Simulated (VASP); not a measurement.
# GdBi (CsCl type) (Pm-3m) in VASP: further runs, part 2 of 3

VASP 6.6.1.

## 3. Single point, r2SCAN, collinear spin, ferromagnetic start (20.69 Å³/atom)

This run uses another cell than the first one, of 20.69 Å³/atom.

Input file POSCAR:

```
GdBi
1.0
    3.4590901696      0.0000000000      0.0000000000
    0.0000000000      3.4590901696      0.0000000000
    0.0000000000      0.0000000000      3.4590901696
Gd Bi
1 1
Direct
    0.0000000000      0.0000000000      0.0000000000
    0.5000000000      0.5000000000      0.5000000000
```

Input file INCAR.step1:

```
PREC     = Accurate       # precision mode
ENCUT    = 520            # plane-wave cutoff, eV
ISMEAR   = -1             # smearing method
SIGMA    = 0.08           # smearing width, eV
LREAL    = F              # projectors in reciprocal space
LASPH    = T              # aspherical terms in the spheres
NELM     = 150            # most SCF steps
ISPIN    = 2              # spin polarisation
MAGMOM   = 7 0            # initial moments
LMAXMIX  = 6              # l up to which the mixer works
NBANDS   = 28             # bands
GGA      = PE             # functional
ALGO     = Normal         # electronic algorithm
EDIFF    = 1E-4           # SCF threshold, eV
LWAVE    = T              # write WAVECAR
LCHARG   = F              # write CHGCAR
```

Input file INCAR.step2:

```
PREC     = Accurate       # precision mode
ENCUT    = 520            # plane-wave cutoff, eV
EDIFF    = 1E-6           # SCF threshold, eV
ISMEAR   = -1             # smearing method
SIGMA    = 0.08           # smearing width, eV
LREAL    = F              # projectors in reciprocal space
LASPH    = T              # aspherical terms in the spheres
NELM     = 150            # most SCF steps
ALGO     = Normal         # electronic algorithm
ISIF     = 2              # what is computed and relaxed
LWAVE    = F              # write WAVECAR
LCHARG   = F              # write CHGCAR
ISPIN    = 2              # spin polarisation
MAGMOM   = 7 0            # initial moments
LORBIT   = 11             # projections on sites
LMAXMIX  = 6              # l up to which the mixer works
METAGGA  = R2SCAN         # meta-GGA
LMIXTAU  = T            
NBANDS   = 28             # bands
ISTART   = 1
```

Input file KPOINTS:

```
Automatic mesh
0
Gamma
  11 11 11
```

Potentials or basis: VASP PAW PBE potentials, release 64 (Gd, Bi_d).

Run with:

```
cat potpaw_PBE.64/Gd/POTCAR potpaw_PBE.64/Bi_d/POTCAR > POTCAR
cp INCAR.step1 INCAR
mpirun -np 1 vasp_std > vasp.out
cp INCAR.step2 INCAR
mpirun -np 1 vasp_std > vasp.out
```

OUTCAR:

```text
PREC = Accurate
   ENCUT = 520
   EDIFF = 1E-6
   ISMEAR = -1
   LREAL = F
   LASPH = T
   NELM = 150
   ISIF = 2
   ISPIN = 2
   LORBIT = 11
   METAGGA = R2SCAN
   ISTART = 1

 ion  position               nearest neighbor table
   1  0.000  0.000  0.000-   2 3.00   2 3.00   2 3.00   2 3.00   2 3.00   2 3.00   2 3.00   2 3.00

   2  0.500  0.500  0.500-   1 3.00   1 3.00   1 3.00   1 3.00   1 3.00   1 3.00   1 3.00   1 3.00

  LATTYP: Found a simple cubic cell.
 ALAT       =     3.4590901696

  Lattice vectors:

 A1 = (   3.4590901696,   0.0000000000,   0.0000000000)
 A2 = (   0.0000000000,   3.4590901696,   0.0000000000)
 A3 = (   0.0000000000,   0.0000000000,   3.4590901696)

Analysis of symmetry for initial positions (statically):
=====================================================================
 Subroutine PRICEL returns:
 Original cell was already a primitive cell.

 Routine SETGRP: Setting up the symmetry group for a
 simple cubic supercell.

 Subroutine GETGRP returns: Found 48 space group operations
 (whereof 48 operations were pure point group operations)
 out of a pool of 48 trial point group operations.

The static configuration has the point symmetry O_h .

Analysis of symmetry for dynamics (positions and initial velocities):
=====================================================================
 Subroutine PRICEL returns:
 Original cell was already a primitive cell.

 Routine SETGRP: Setting up the symmetry group for a
 simple cubic supercell.

 Subroutine GETGRP returns: Found 48 space group operations
 (whereof 48 operations were pure point group operations)
 out of a pool of 48 trial point group operations.

The dynamic configuration has the point symmetry O_h .

Analysis of structural, dynamic, and magnetic symmetry:
=====================================================================
[... 143 lines left out ...]
  volume of cell :       41.39
 maximum number of plane-waves:      1141
 NGX is ok and might be reduce to    28
   NGX = 13   NGY = 13   NGZ = 13

 number of electron      32.9999991 magnetization       7.6459543

 Free energy of the ion-electron system (eV)
  ---------------------------------------------------
  ext. energy  EPLUGINS =         0.00000000
  ---------------------------------------------------
  free energy    TOTEN  =       -99.32251222 eV

  energy without entropy =      -99.29212840  energy(sigma->0) =      -99.30732031

 E-fermi :   9.5525     XC(G=0): -13.2661

 val. band max:        9.5432438496   @ k =   0.2727   0.0000   0.0000
 cond. band min:       9.5858711580   @ k =   0.2727   0.0909   0.0000
 fundamental gap:      0.0426273084
 Fermi energy:         9.5524912817

 spin component 1

 k-point     1 :       0.0000    0.0000    0.0000
  band No.  band energies     occupation
      1     -37.0163      1.00000
      2     -13.8158      1.00000
      3     -13.8158      1.00000
      4     -13.6839      1.00000
      5     -13.6839      1.00000
      6     -13.6839      1.00000
[... 733 lines left out ...]
     27      19.8279      0.00000
     28      21.6602      0.00000

 [... further k-points ...]

 spin component 2

 k-point     1 :       0.0000    0.0000    0.0000
  band No.  band energies     occupation
      1     -33.1517      1.00000
      2     -13.8363      1.00000
      3     -13.8363      1.00000
      4     -13.6682      1.00000
      5     -13.6682      1.00000
      6     -13.6682      1.00000
[... 733 lines left out ...]
     27      20.9731      0.00000
     28      22.7953      0.00000

 [... further k-points ...]
[... 5 lines left out ...]
  --------------------------------------------------------------------------------------
  -------------------------------------------------------------------------------------
  Total       11.4237229     11.4237229     11.4237229      0.0000000      0.0000000     -0.0000000
  in kB      442.2141088    442.2141088    442.2141088      0.0000000      0.0000000     -0.0000000
  external PRESSURE =     442.2141088 kB  Pullay stress =       0.0000000 kB

 VOLUME and BASIS-vectors are now :
 -----------------------------------------------------------------------------
  energy-cutoff  :      520.00
  volume of cell :       41.39
      direct lattice vectors                 reciprocal lattice vectors
     3.459090170  0.000000000  0.000000000     0.289093360  0.000000000  0.000000000
     0.000000000  3.459090170  0.000000000     0.000000000  0.289093360  0.000000000
     0.000000000  0.000000000  3.459090170     0.000000000  0.000000000  0.289093360

 POSITION                                       TOTAL-FORCE (eV/Angst)
 -----------------------------------------------------------------------------------
      0.00000      0.00000      0.00000         0.000000      0.000000      0.000000
      1.72955      1.72955      1.72955         0.000000      0.000000      0.000000
 -----------------------------------------------------------------------------------
    total drift:                                0.000000      0.000000      0.000000

  FREE ENERGIE OF THE ION-ELECTRON SYSTEM (eV)
  ---------------------------------------------------
  free  energy   TOTEN  =       -99.3225122220 eV

  energy  without entropy=      -99.2921283995  energy(sigma->0) =      -99.30732031

 total charge

# of ion       s       p       d       f       tot
--------------------------------------------------
    1        2.052   5.641   0.825   6.972  15.489
    2        1.430   1.917   9.928   0.000  13.275
--------------------------------------------------
tot          3.481   7.558  10.753   6.972  28.765

 magnetization (x)

# of ion       s       p       d       f       tot
--------------------------------------------------
    1        0.003  -0.119   0.324   6.818   7.027
    2       -0.006  -0.065   0.017   0.000  -0.053
--------------------------------------------------
tot         -0.004  -0.183   0.342   6.818   6.973
```

OUTCAR.step1:

```text
PREC = Accurate
   ENCUT = 520
   ISMEAR = -1
   LREAL = F
   LASPH = T
   NELM = 150
[... 1729 lines left out ...]
 -----------------------------------------------------------------------------------
      0.00000      0.00000      0.00000         0.000000      0.000000      0.000000
      1.72955      1.72955      1.72955         0.000000      0.000000      0.000000
 -----------------------------------------------------------------------------------
    total drift:                                0.000000      0.000000      0.000000

  FREE ENERGIE OF THE ION-ELECTRON SYSTEM (eV)
  ---------------------------------------------------
  free  energy   TOTEN  =       -15.1639831753 eV

  energy  without entropy=      -15.1253836155  energy(sigma->0) =      -15.14468340
```

Run time: 5.5 min. Hardware: 1 thread of AMD EPYC 9R45 (Zen 5), shared host; peak memory 0.25 GiB.

What came out:

```
Free energy                                           : -99.3225 eV
Pressure                                              : 44.2 GPa
Net moment                                            : 7.65 μB per cell
Site moments                                          : Gd +7.03; Bi -0.05 μB
Valence electrons inside the program's atomic spheres : Gd 15.49; Bi 13.28
```

Levels at points of the mesh, in eV from the Fermi level:
Spin up:
```tsv
k point	band 16	band 17	band 18	band 19	band 20	band 21	band 22	band 23	band 24	band 25
(0.00, 0.00, 0.00)	-4.96	-4.86	-1.82	-1.82	1.62	1.62	1.62	4.38	4.38	4.38
```
Spin down:
| k point | band 9 | band 10 | band 11 | band 12 | band 13 | band 14 | band 15 | band 16 | band 17 | band 18 |
| --- | --- | --- | --- | --- | --- | --- | --- | --- | --- | --- |
| (0.00, 0.00, 0.00) | -20.48 | -13.97 | -0.13 | -0.13 | 0.82 | 0.82 | 0.82 | 2.07 | 2.07 | 2.07 |

Caveat: the cell stands under pressure; the PAW data sets were made with another functional, which shifts forces and pressure a little; spin-orbit coupling is left out, which moves the levels of the heavy elements; semilocal functionals describe open f shells poorly, which spoils levels, moments and volumes. The state reached can hang on the start; a lower one may exist.

(Continued in part 3 of 3.)
